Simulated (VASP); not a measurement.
# Si5Br in VASP: further runs, part 2 of 2

VASP 6.6.1. The steps go on from the part before.

## (4) Work function, PBE

Input file INCAR:

```
PREC = Accurate
ENCUT = 520
EDIFF = 1E-7
ISMEAR = 0
SIGMA = 0.03
LREAL = False
LASPH = True
NELM = 60
ALGO = Fast
ISIF = 2
LWAVE = False
LCHARG = True
LDIPOL = True
IDIPOL = 3
DIPOL = 0.5 0.5 0.500
GGA = PE
LVHAR = True
LVACPOTAV = True
KPAR = 8
```

Input file KPOINTS:

```
regular mesh
0
Gamma
  12 12 1
```

Input file POSCAR:

```
Si5Br                                   
1.0
    3.8668983000      0.0000000000      0.0000000000
   -1.9334491000      3.3488322000      0.0000000000
    0.0000000000      0.0000000000     31.9185258000
  Si              Br            
    10     2
Direct
     0.0000000000000000    0.0000000000000000    0.2900703692562592
     0.6666669999999968    0.3333330000000032    0.3142175012552922
     0.6666669999999968    0.3333330000000032    0.3885418612632650
     0.3333330000000032    0.6666669999999968    0.4133523573137020
     0.3333330000000032    0.6666669999999968    0.4875969120033862
     0.0000000000000000    1.0000000000000000    0.5124062379966117
     1.0000000000000000    0.0000000000000000    0.5866476426862979
     0.6666669999999968    0.3333330000000032    0.6114581387367348
     0.6666669999999968    0.3333330000000032    0.6857824987447078
     0.3333330000000032    0.6666669999999968    0.7099296307437409
     0.3333330000000032    0.6666669999999968    0.7802139747164231
     0.0000000000000000    0.0000000000000000    0.2197860252835771
```

Potentials or basis: VASP PAW PBE potentials, release 64 (Si, Br).

The run is started by

```console
cat potpaw_PBE.64/Si/POTCAR potpaw_PBE.64/Br/POTCAR > POTCAR
mpirun -np 8 vasp_std > vasp.out
```

OUTCAR:

```text
PREC = Accurate
   ENCUT = 520
   EDIFF = 1E-7
   ISMEAR = 0
   LREAL = False
   LASPH = True
   NELM = 60
   ISIF = 2
   GGA = PE

 ion  position               nearest neighbor table
   1  0.000  0.000  0.290-  12 2.24   2 2.36   2 2.36   2 2.36
   2  0.667  0.333  0.314-   1 2.36   1 2.36   1 2.36   3 2.37
   3  0.667  0.333  0.389-   4 2.37   4 2.37   4 2.37   2 2.37
   4  0.333  0.667  0.413-   3 2.37   3 2.37   3 2.37   5 2.37
   5  0.333  0.667  0.488-   6 2.37   6 2.37   6 2.37   4 2.37
   6  0.000  0.000  0.512-   5 2.37   5 2.37   5 2.37   7 2.37
   7  0.000  0.000  0.587-   8 2.37   8 2.37   8 2.37   6 2.37
   8  0.667  0.333  0.611-   7 2.37   7 2.37   7 2.37   9 2.37
[... 933 lines left out ...]
  volume of cell :      413.33
      direct lattice vectors                 reciprocal lattice vectors
     3.866898300  0.000000000  0.000000000     0.258605198  0.149305775  0.000000000
    -1.933449100  3.348832200  0.000000000     0.000000000  0.298611558  0.000000000
     0.000000000  0.000000000 31.918525800     0.000000000  0.000000000  0.031329768

 POSITION                                       TOTAL-FORCE (eV/Angst)
 -----------------------------------------------------------------------------------
      0.00000      0.00000      9.25862        -0.000000      0.000000     -0.001895
      1.93345      1.11628     10.02936        -0.000000     -0.000000      0.008669
      1.93345      1.11628     12.40168        -0.000000      0.000000      0.001969
     -0.00000      2.23256     13.19360         0.000000     -0.000000      0.007616
     -0.00000      2.23256     15.56337        -0.000000     -0.000000      0.003675
      0.00000      0.00000     16.35525         0.000000      0.000000     -0.003675
      0.00000      0.00000     18.72493         0.000000      0.000000     -0.007616
      1.93345      1.11628     19.51684         0.000000     -0.000000     -0.001969
      1.93345      1.11628     21.88917         0.000000      0.000000     -0.008669
     -0.00000      2.23256     22.65991         0.000000     -0.000000      0.001895
     -0.00000      2.23256     24.90328         0.000000     -0.000000     -0.010430
      0.00000      0.00000      7.01525        -0.000000      0.000000      0.010430
 -----------------------------------------------------------------------------------
    total drift:                                0.001278     -0.000738     -0.020504

  FREE ENERGIE OF THE ION-ELECTRON SYSTEM (eV)
  ---------------------------------------------------
  free  energy   TOTEN  =       -59.2565053825 eV

  energy  without entropy=      -59.2565053825  energy(sigma->0) =      -59.25650538

 vacuum level on the upper side and lower side of the slab         6.363         6.369
```

stdout:

```text
POSCAR found type information on POSCAR SiBr
 POSCAR found :  2 types and      12 ions
 scaLAPACK will be used
 -----------------------------------------------------------------------------
[... 34 lines left out ...]
|     Did not find any points to average over, which means that no vacuum     |
|     field-free region was found. Please increase the size of  your cell     |
|     in the dimension of the dipole correction to obtain accurate            |
|     workfunction values.                                                    |
|                                                                             |
 -----------------------------------------------------------------------------
```

It took 1.7 min on 8 MPI ranks of Intel Xeon Platinum 8559C (Emerald Rapids), shared host; peak memory 0.6 GiB.

Results:

| Quantity | Value |
| --- | --- |
| Free energy | -59.2565 eV |
| Largest force | 0.010 eV/Å |
| Band gap on the k mesh | 0.80 eV, indirect (least direct gap 1.47 eV) |
| Ionisation potential of the upper face | 5.35 eV |

Forces on the atoms (eV/Å):
```
Si   0.000  0.000 -0.002
Si   0.000  0.000  0.009
Si   0.000  0.000  0.002
Si   0.000  0.000  0.008
Si   0.000  0.000  0.004
Si   0.000  0.000 -0.004
Si   0.000  0.000 -0.008
Si   0.000  0.000 -0.002
Si   0.000  0.000 -0.009
Si   0.000  0.000  0.002
Br   0.000  0.000 -0.010
Br   0.000  0.000  0.010
```

## (5) Work function, PBE

Edit INCAR of step 4 so:

```diff
@@ -18,2 +18,2 @@
 LVACPOTAV = True
-KPAR = 8
+KPAR = 2
```

Input file KPOINTS:

```
regular mesh
0
Gamma
  3 3 1
```

POSCAR is that of step 4.

Potentials or basis: VASP PAW PBE potentials, release 64 (Si, Br).

The run is started by

```console
cat potpaw_PBE.64/Si/POTCAR potpaw_PBE.64/Br/POTCAR > POTCAR
mpirun -np 8 vasp_std > vasp.out
```

OUTCAR:

```text
PREC = Accurate
   ENCUT = 520
   EDIFF = 1E-7
   ISMEAR = 0
   LREAL = False
   LASPH = True
   NELM = 60
   ISIF = 2
   GGA = PE

 ion  position               nearest neighbor table
   1  0.000  0.000  0.290-  12 2.24   2 2.36   2 2.36   2 2.36
   2  0.667  0.333  0.314-   1 2.36   1 2.36   1 2.36   3 2.37
   3  0.667  0.333  0.389-   4 2.37   4 2.37   4 2.37   2 2.37
   4  0.333  0.667  0.413-   3 2.37   3 2.37   3 2.37   5 2.37
   5  0.333  0.667  0.488-   6 2.37   6 2.37   6 2.37   4 2.37
   6  0.000  0.000  0.512-   5 2.37   5 2.37   5 2.37   7 2.37
   7  0.000  0.000  0.587-   8 2.37   8 2.37   8 2.37   6 2.37
   8  0.667  0.333  0.611-   7 2.37   7 2.37   7 2.37   9 2.37
   9  0.667  0.333  0.686-  10 2.36  10 2.36  10 2.36   8 2.37
  10  0.333  0.667  0.710-  11 2.24   9 2.36   9 2.36   9 2.36
  11  0.333  0.667  0.780-  10 2.24
  12  0.000  0.000  0.220-   1 2.24

  LATTYP: Found a hexagonal cell.
 ALAT       =     3.8668983000
 C/A-ratio  =     8.2542966801

  Lattice vectors:

 A1 = (   3.8668983000,   0.0000000000,   0.0000000000)
[... 305 lines left out ...]

------------------------ aborting loop because EDIFF is reached ----------------------------------------

  FORCE on cell =-STRESS in cart. coord.  units (eV):
  Direction    XX          YY          ZZ          XY          YZ          ZX
  --------------------------------------------------------------------------------------
  -------------------------------------------------------------------------------------
  Total        4.3559856      4.3559857     -2.2774306      0.0000001     -0.0000000     -0.0000000
  in kB       16.8848831     16.8848835     -8.8278873      0.0000003     -0.0000000     -0.0000000
  external PRESSURE =       8.3139597 kB  Pullay stress =       0.0000000 kB

 VOLUME and BASIS-vectors are now :
 -----------------------------------------------------------------------------
  energy-cutoff  :      520.00
  volume of cell :      413.33
      direct lattice vectors                 reciprocal lattice vectors
     3.866898300  0.000000000  0.000000000     0.258605198  0.149305775  0.000000000
    -1.933449100  3.348832200  0.000000000     0.000000000  0.298611558  0.000000000
     0.000000000  0.000000000 31.918525800     0.000000000  0.000000000  0.031329768

 POSITION                                       TOTAL-FORCE (eV/Angst)
 -----------------------------------------------------------------------------------
      0.00000      0.00000      9.25862         0.000000     -0.000000      0.114307
      1.93345      1.11628     10.02936         0.000000     -0.000000     -0.021168
      1.93345      1.11628     12.40168         0.000000      0.000000      0.079987
     -0.00000      2.23256     13.19360        -0.000000      0.000000     -0.020987
     -0.00000      2.23256     15.56337         0.000000      0.000000      0.070841
      0.00000      0.00000     16.35525         0.000000      0.000000     -0.070841
      0.00000      0.00000     18.72493         0.000000     -0.000000      0.020987
      1.93345      1.11628     19.51684         0.000000      0.000000     -0.079987
      1.93345      1.11628     21.88917        -0.000000      0.000000      0.021168
     -0.00000      2.23256     22.65991        -0.000000      0.000000     -0.114307
     -0.00000      2.23256     24.90328         0.000000     -0.000000     -0.026235
      0.00000      0.00000      7.01525        -0.000000      0.000000      0.026235
 -----------------------------------------------------------------------------------
    total drift:                                0.001283     -0.000741     -0.020685

  FREE ENERGIE OF THE ION-ELECTRON SYSTEM (eV)
  ---------------------------------------------------
  free  energy   TOTEN  =       -57.7027544300 eV

  energy  without entropy=      -57.7027544300  energy(sigma->0) =      -57.70275443

 vacuum level on the upper side and lower side of the slab         6.354         6.360
```

OSZICAR:

```text
N       E                     dE             d eps       ncg     rms          rms(c)
DAV:   1     0.278673121224E+03    0.27867E+03   -0.19493E+04   216   0.117E+03
DAV:   2    -0.285524770430E+02   -0.30723E+03   -0.29831E+03   296   0.198E+02
DAV:   3    -0.575144606890E+02   -0.28962E+02   -0.28208E+02   252   0.598E+01
[... 18 lines left out ...]
RMM:  22    -0.577027514583E+02   -0.20129E-04   -0.14499E-06   241   0.263E-03    0.115E-03
RMM:  23    -0.577027519810E+02   -0.52267E-06   -0.44994E-08   149   0.785E-04    0.101E-03
RMM:  24    -0.577027541922E+02   -0.22112E-05   -0.79052E-08   160   0.799E-04    0.921E-04
RMM:  25    -0.577027543827E+02   -0.19046E-06   -0.61213E-09    91   0.363E-04    0.445E-04
RMM:  26    -0.577027544300E+02   -0.47316E-07   -0.22811E-08   109   0.451E-04
   1 F= -.57702754E+02 E0= -.57702754E+02  d E =-.832780E-16
```

Run time: 28 s. Hardware: 8 MPI ranks of Intel Xeon Platinum 8559C (Emerald Rapids), shared host; peak memory 0.26 GiB.

Results:

| Item | Value |
| --- | --- |
| Free energy | -57.7028 eV |
| Largest force | 0.114 eV/Å |
| Band gap on the k mesh | 0.93 eV, indirect (least direct gap 1.47 eV) |
| Ionisation potential of the upper face | 5.29 eV |

Forces on the atoms (eV/Å):
```
Si   0.000  0.000  0.114
Si   0.000  0.000 -0.021
Si   0.000  0.000  0.080
Si   0.000  0.000 -0.021
Si   0.000  0.000  0.071
Si   0.000  0.000 -0.071
Si   0.000  0.000  0.021
Si   0.000  0.000 -0.080
Si   0.000  0.000  0.021
Si   0.000  0.000 -0.114
Br   0.000  0.000 -0.026
Br   0.000  0.000  0.026
```

Caveat: the k mesh is coarse (spacing up to 0.63 Å⁻¹), so the values aren't converged.

## (6) Summary

| level | k mesh | further INCAR settings | grid for exact exchange (PRECFOCK) | screening parameter | mesh quality | gap on the mesh (eV) | largest force (eV/Å) |
| --- | --- | --- | --- | --- | --- | --- | --- |
| PBE | 8 × 8 × 1 | ALGO = Fast; EDIFF = 1e-07 | - | - | not flagged | 0.81 | 0.01 |
| HSE06 | 6 × 6 × 1 | ALGO = Normal; EDIFF = 1e-07 | Fast | 0.2 1/A | not flagged | 1.44 | 0.35 |
| PBE | 12 × 12 × 1 | ALGO = Fast; EDIFF = 1e-07 | - | - | not flagged | 0.80 | 0.01 |
| PBE | 3 × 3 × 1 | ALGO = Fast; EDIFF = 1e-07 | - | - | coarse | 0.93 | 0.11 |

Alike in all rows: task work function; potentials or basis VASP PAW PBE potentials, release 64 (Si, Br); no spin polarisation; cell as given; cutoff (eV) 520; smearing gaussian 0.03 eV.

Caveats: some runs use coarse meshes; the PAW data sets were made with another functional, which shifts forces and pressure a little (some runs).

Absolute energies hang on the potentials; compare differences alone.
